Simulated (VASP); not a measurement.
A cell of MgI2 (1T layered) near equilibrium:

```
MgI2
1.0
    2.10414    -3.64448     0.00000
    2.10414     3.64448     0.00000
    0.00000     0.00000     7.55703
Mg I
1 2
Cartesian
  0.00000   0.00000   0.00000
  2.10414   1.21483   1.66980
  2.10414  -1.21483   5.88722
```

Calculation: PBE GGA, VASP's PBE PAW potentials (set 64) (plane waves; VASP).

Without a dispersion term in the relaxation, distances and binding between the weakly bound layers, chains or molecules are unreliable, and so is what depends on them. Unless said otherwise, spin-orbit coupling is left out, though it shifts the bands of the heavy elements here.

```csv
run,ΔE (meV/atom),σxx,σyy,σzz,"largest shear component, with its sign (GPa)",largest force (eV/Å),gap (eV)
as it is,0.0,-0.03,-0.03,0.08,0.00,0.005,3.61
after one change,2.3,0.02,0.00,0.14,-0.37,0.138,3.51
```
Stress is in GPa, positive when the cell is compressed; gaps are those on the k-mesh, and 0.00 means metallic.

Which change was made?
A) atom 3 (I) moved by -0.100 Å along x
B) biaxial strain of +1.0 % in the xz plane
C) biaxial strain of -1.5 % in the xy plane with the ions relaxed

A, atom 3 (I) moved by -0.100 Å along x

The compound is MgI2 in the 1T layered structure.
